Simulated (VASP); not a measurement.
# HfBe2 (P6/mmm) in VASP: further runs

Runs on HfBe2. Level: PBEsol. Tasks: single point.

All numbers are computed with VASP 6.6.1; they aren't measurements. Logs are shortened: lines on timing, memory, paths and dates and some standing lists are left out, and cuts for length are marked.

### 1 The structure

The structure is hexagonal, space group P6/mmm (No. 191). Conventional cell: a = 3.770 Å, b = 3.770 Å, c = 3.129 Å, α = 90.00°, β = 90.00°, γ = 120.00°. Around Hf (site symmetry 6/mmm) lie 12 Be at 2.68 Å. Be (site symmetry -6m2) is surrounded by 3 Be at 2.18 Å.

The cell was built by a generator and needn't be a form met in nature.

### 2 Single point, PBEsol

File INCAR:

```
PREC = Accurate
ENCUT = 520
EDIFF = 1E-7
ISMEAR = -1
SIGMA = 0.05
LREAL = False
LASPH = True
NELM = 100
ALGO = Normal
ISIF = 2
LWAVE = False
LCHARG = False
GGA = PS
NBANDS = 14
```

File KPOINTS:

```
Automatic mesh
0
Gamma
  6 6 7
```

File POSCAR:

```
HfBe2
1.0
    3.7702422125      0.0000000000      0.0000000000
   -1.8851211063      3.2651255345      0.0000000000
    0.0000000000      0.0000000000      3.1292863149
Hf Be
1 2
Direct
    0.0000000000      0.0000000000      0.0000000000
    0.3333333333      0.6666666667      0.5000000000
    0.6666666667      0.3333333333      0.5000000000
```

Potentials or basis: VASP PAW PBE potentials, release 64 (Hf_pv, Be).

Command:

```
$ cat potpaw_PBE.64/Hf_pv/POTCAR potpaw_PBE.64/Be/POTCAR > POTCAR
$ mpirun -np 1 vasp_std > vasp.out
```

OUTCAR:

```text
PREC = Accurate
   ENCUT = 520
   EDIFF = 1E-7
   ISMEAR = -1
   LREAL = False
   LASPH = True
   NELM = 100
   ISIF = 2
   GGA = PS

 ion  position               nearest neighbor table
   1  0.000  0.000  0.000-   2 2.68   3 2.68   2 2.68   3 2.68   3 2.68   3 2.68   2 2.68   2 2.68
                             3 2.68   3 2.68   2 2.68   2 2.68
   2  0.333  0.667  0.500-   3 2.18   3 2.18   3 2.18   1 2.68   1 2.68   1 2.68   1 2.68   1 2.68
                             1 2.68
   3  0.667  0.333  0.500-   2 2.18   2 2.18   2 2.18   1 2.68   1 2.68   1 2.68   1 2.68   1 2.68
                             1 2.68

  LATTYP: Found a hexagonal cell.
 ALAT       =     3.7702422125
 C/A-ratio  =     0.8299960954

  Lattice vectors:

 A1 = (   3.7702422125,   0.0000000000,   0.0000000000)
 A2 = (  -1.8851211063,   3.2651255345,   0.0000000000)
 A3 = (   0.0000000000,   0.0000000000,   3.1292863149)

Analysis of symmetry for initial positions (statically):
=====================================================================
 Subroutine PRICEL returns:
 Original cell was already a primitive cell.

 Routine SETGRP: Setting up the symmetry group for a
 hexagonal supercell.

 Subroutine GETGRP returns: Found 24 space group operations
 (whereof 24 operations were pure point group operations)
 out of a pool of 24 trial point group operations.

The static configuration has the point symmetry D_6h.

Analysis of symmetry for dynamics (positions and initial velocities):
=====================================================================
 Subroutine PRICEL returns:
 Original cell was already a primitive cell.

 Routine SETGRP: Setting up the symmetry group for a
 hexagonal supercell.

 Subroutine GETGRP returns: Found 24 space group operations
 (whereof 24 operations were pure point group operations)
 out of a pool of 24 trial point group operations.

The dynamic configuration has the point symmetry D_6h.

 Subroutine INISYM returns: Found 24 space group operations
 (whereof 24 operations are pure point group operations),
 and found     1 'primitive' translations

----------------------------------------------------------------------------------------

                                     Primitive cell

  volume of cell :      38.5225

  direct lattice vectors                    reciprocal lattice vectors
     3.770242212  0.000000000  0.000000000     0.265234949  0.153133469  0.000000000
    -1.885121106  3.265125535  0.000000000     0.000000000  0.306266938  0.000000000
     0.000000000  0.000000000  3.129286315     0.000000000  0.000000000  0.319561683

  length of vectors
     3.770242212  3.770242213  3.129286315     0.306266938  0.306266938  0.319561683

  position of ions in fractional coordinates (direct lattice)
     0.000000000  0.000000000  0.000000000
     0.333333333  0.666666667  0.500000000
     0.666666667  0.333333333  0.500000000

  ion indices of the primitive-cell ions
   primitive index   ion index
                 1           1
                 2           2
                 3           3

----------------------------------------------------------------------------------------

 KPOINTS: Automatic mesh

Automatic generation of k-mesh.
 Grid dimensions read from file:
 generate k-points for:    6    6    7

 Generating k-lattice:

  Cartesian coordinates                     Fractional coordinates (reciprocal lattice)
     0.044205825  0.025522245  0.000000000     0.166666667 -0.000000000  0.000000000
     0.000000000  0.051044490  0.000000000     0.000000000  0.166666667  0.000000000
     0.000000000  0.000000000  0.045651669     0.000000000  0.000000000  0.142857143

  Length of vectors
     0.051044490  0.051044490  0.045651669

  Shift w.r.t. Gamma in fractional coordinates (k-lattice)
     0.000000000  0.000000000  0.000000000

 Subroutine IBZKPT returns following result:
 ===========================================

 Found     28 irreducible k-points:

 Following reciprocal coordinates:
            Coordinates               Weight
  0.000000  0.000000  0.000000      1.000000
  0.166667  0.000000  0.000000      6.000000
  0.333333  0.000000  0.000000      6.000000
  0.500000  0.000000  0.000000      3.000000
  0.166667  0.166667  0.000000      6.000000
  0.333333  0.166667  0.000000     12.000000
[... 16 lines left out ...]
  0.166667  0.000000  0.428571     12.000000
  0.333333  0.000000  0.428571     12.000000
 [... further k-points ...]
   k-points           NKPTS =     28   k-points in BZ     NKDIM =     28   number of bands    NBANDS=     14
   number of dos      NEDOS =    301   number of ions     NIONS =      3
   total plane-waves  NPLWV =  18816
   dimension x,y,z NGX =    28 NGY =   28 NGZ =   24
   dimension x,y,z NGXF=    56 NGYF=   56 NGZF=   48
   ions per type =               1   2
   NGX,Y,Z   is equivalent  to a cutoff of  12.35, 12.35, 12.75 a.u.
   NGXF,Y,Z  is equivalent  to a cutoff of  24.69, 24.69, 25.50 a.u.
 SYSTEM =  unknown system
   PREC   = accura    normal or accurate (medium, high low for compatibility)
   ISTART =      0    job   : 0-new  1-cont  2-samecut
   ICHARG =      2    charge: 1-file 2-atom 10-const
   ISPIN  =      1    spin polarized calculation?
   LNONCOLLINEAR =      F non collinear calculations
   LSORBIT =      F    spin-orbit coupling
   LASPH  =      T    aspherical Exc in radial PAW
   ENCUT  =  520.0 eV  38.22 Ry    6.18 a.u.   7.01  7.01  5.82*2*pi/ulx,y,z
   NELM   =    100;   NELMIN=  2; NELMDL= -5     # of ELM steps
   EDIFF  = 0.1E-06   stopping-criterion for ELM
   LREAL  =      F    real-space projection
   EDIFFG = 0.1E-05   stopping-criterion for IOM
   NSW    =      0    number of steps for IOM
   IBRION =     -1    ionic relax: 0-MD 1-quasi-New 2-CG
   NFREE  =      0    steps in history (QN), initial steepest desc. (CG)
   ISIF   =      2    stress and relaxation
   ISYM   =      2    0-nonsym 1-usesym 2-fastsym
   POTIM  = 0.5000    time-step for ionic-motion
   TEBEG  =    0.0;   TEEND  =   0.0 temperature during run
   PSTRESS=    0.0 pullay stress
   NELECT =      14.0000    total number of electrons
   NUPDOWN=      -1.0000    fix difference up-down
   EMIN   =  10.00;   EMAX   =-10.00  energy-range for DOS
   EFERMI =   0.00;   METHOD = LEGACY
   ISMEAR =    -1;   SIGMA  =   0.05  broadening in eV -4-tet -1-fermi 0-gaus
   EFERMI_NEDOS =   21; number of points for ismear=-14 and -15
   IALGO  =     38    algorithm
   IMIX   =      4    mixing-type and parameters
     AMIX     =   0.40;   BMIX     =  1.00
     AMIX_MAG =   1.60;   BMIX_MAG =  1.00
  volume/ion in A,a.u.               =      12.84        86.65
  Fermi-wavevector in a.u.,A,eV,Ry     =   1.168278  2.207724 18.570217  1.364872
  Thomas-Fermi vector in A             =   2.304766
   LORBIT       =      0    0 simple, 1 ext, 2 COOP (PROOUT), +10 PAW based schemes
   GGA     = PS    functional components
   LHFCALC =     F    Hartree Fock is set to
   AEXX    =    0.0000 exact exchange contribution
   IVDW    =     0    specifies the selected vdW correction
   LEPSILON=     F    determine dielectric tensor
   LRPA    =     F    only Hartree local field effects (RPA)
 non-spin polarized calculation
  energy-cutoff  :      520.00
  volume of cell :       38.52
 maximum number of plane-waves:      1047
 NGX is ok and might be reduce to    28
   NGX = 13   NGY = 13   NGZ = 11

 number of electron      14.0000001 magnetization

 Free energy of the ion-electron system (eV)
  ---------------------------------------------------
  ext. energy  EPLUGINS =         0.00000000
  ---------------------------------------------------
  free energy    TOTEN  =       -18.98483259 eV

  energy without entropy =      -18.96766305  energy(sigma->0) =      -18.97624782

 E-fermi :   4.4839     XC(G=0): -11.0374

 val. band max:        4.4740262679   @ k =   0.1667   0.1667   0.1429
 cond. band min:       4.5374248039   @ k =   0.3333   0.1667   0.2857
 fundamental gap:      0.0633985360
 Fermi energy:         4.4838821229

 k-point     1 :       0.0000    0.0000    0.0000
  band No.  band energies     occupation
      1     -25.2698      2.00000
      2     -25.2698      2.00000
      3     -24.9494      2.00000
      4      -3.5460      2.00000
      5       3.4350      2.00000
      6       3.4350      2.00000
      7       4.0688      1.99950
      8       8.5818      0.00000
      9       9.2440      0.00000
     10       9.2440      0.00000
     11      10.2716      0.00000
     12      10.2716      0.00000
     13      10.6627      0.00000
     14      13.1844      0.00000

 k-point     2 :       0.1667    0.0000    0.0000
  band No.  band energies     occupation
      1     -25.3009      2.00000
      2     -25.2777      2.00000
      3     -24.9461      2.00000
      4      -3.1235      2.00000
      5       2.7904      2.00000
      6       3.7051      2.00000
      7       4.0656      1.99953
      8       7.3726      0.00000
      9       9.1297      0.00000
     10       9.1397      0.00000
     11       9.5003      0.00000
     12      10.8966      0.00000
     13      11.8795      0.00000
     14      14.2240      0.00000

 k-point     3 :       0.3333    0.0000    0.0000
  band No.  band energies     occupation
      1     -25.3623      2.00000
      2     -25.2935      2.00000
      3     -24.9394      2.00000
      4      -1.9968      2.00000
      5       1.5069      2.00000
      6       3.8212      2.00000
      7       4.3181      1.92990
      8       6.4824      0.00000
      9       8.2861      0.00000
     10       8.5577      0.00000
     11       8.9149      0.00000
     12      12.2350      0.00000
     13      14.1830      0.00000
     14      15.0095      0.00000
[... 324 lines left out ...]
 k-point    23 :       0.1667    0.0000    0.4286
  band No.  band energies     occupation
      1     -25.4215      2.00000
      2     -25.2466      2.00000
      3     -25.2246      2.00000
      4      -0.4058      2.00000
      5       1.2908      2.00000
      6       4.0670      1.99952
      7       4.0828      1.99934
      8       5.3279      0.00000
      9       6.5900      0.00000
     10       8.7228      0.00000
     11       9.2235      0.00000
     12      11.5913      0.00000
     13      12.0102      0.00000
     14      15.4888      0.00000

 k-point    24 :       0.3333    0.0000    0.4286
  band No.  band energies     occupation
      1     -25.4117      2.00000
      2     -25.3038      2.00000
      3     -25.2384      2.00000
      4       0.2122      2.00000
      5       1.7205      2.00000
      6       3.1430      2.00000
      7       3.3082      2.00000
      8       4.3282      1.91491
      9       7.9313      0.00000
     10      10.1968      0.00000
     11      10.9511      0.00000
     12      11.5514      0.00000
     13      12.6980      0.00000
     14      14.9543      0.00000

 [... further k-points ...]
[... 5 lines left out ...]
  --------------------------------------------------------------------------------------
  -------------------------------------------------------------------------------------
  Total        0.0345805      0.0345805      0.0023330     -0.0000000     -0.0000000      0.0000000
  in kB        1.4382269      1.4382269      0.0970318     -0.0000000     -0.0000000      0.0000000
  external PRESSURE =       0.9911619 kB  Pullay stress =       0.0000000 kB

 VOLUME and BASIS-vectors are now :
 -----------------------------------------------------------------------------
  energy-cutoff  :      520.00
  volume of cell :       38.52
      direct lattice vectors                 reciprocal lattice vectors
     3.770242212  0.000000000  0.000000000     0.265234949  0.153133469  0.000000000
    -1.885121106  3.265125535  0.000000000     0.000000000  0.306266938  0.000000000
     0.000000000  0.000000000  3.129286315     0.000000000  0.000000000  0.319561683

 POSITION                                       TOTAL-FORCE (eV/Angst)
 -----------------------------------------------------------------------------------
      0.00000      0.00000      0.00000         0.000000      0.000000     -0.000000
     -0.00000      2.17675      1.56464        -0.000000      0.000000     -0.000000
      1.88512      1.08838      1.56464         0.000000      0.000000      0.000000
 -----------------------------------------------------------------------------------
    total drift:                               -0.000000      0.000000      0.000000

  FREE ENERGIE OF THE ION-ELECTRON SYSTEM (eV)
  ---------------------------------------------------
  free  energy   TOTEN  =       -18.9848325856 eV

  energy  without entropy=      -18.9676630544  energy(sigma->0) =      -18.97624782
```

Wall time 29 s (1 thread of Intel Xeon 6975P-C, shared host); peak memory 0.16 GiB.

What came out:

* Free energy: -18.9848 eV
* Pressure: 0.1 GPa
* Band gap on the k mesh: none (metal or under the smearing width)

Caveat: the PAW data sets were made with another functional, which shifts forces and pressure a little.

(Continued in part 2 of 2.)
